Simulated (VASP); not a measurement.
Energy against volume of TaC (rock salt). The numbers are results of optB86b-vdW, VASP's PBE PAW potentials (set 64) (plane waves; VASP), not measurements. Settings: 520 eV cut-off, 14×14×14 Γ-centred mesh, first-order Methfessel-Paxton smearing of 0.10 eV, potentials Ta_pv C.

```
V (Å³/atom)  E (eV/atom)
-----------  -----------
10.469          -9.36967
10.803          -9.40531
11.137          -9.41652
11.471          -9.40685
```

Fit these four points and predict the energy of the run at 11.805 Å³/atom.

A cubic in V^(−2/3), the third-order Birch-Murnaghan form, passes through the four points with V0 = 11.14 Å³/atom and B0 = 333 GPa, and gives -9.3793 eV/atom there. The run gave -9.3794 eV/atom, -0.1 meV/atom from the fit; all five points give B0 = 332 GPa.

The compound is TaC in the rock salt structure. It was relaxed first.
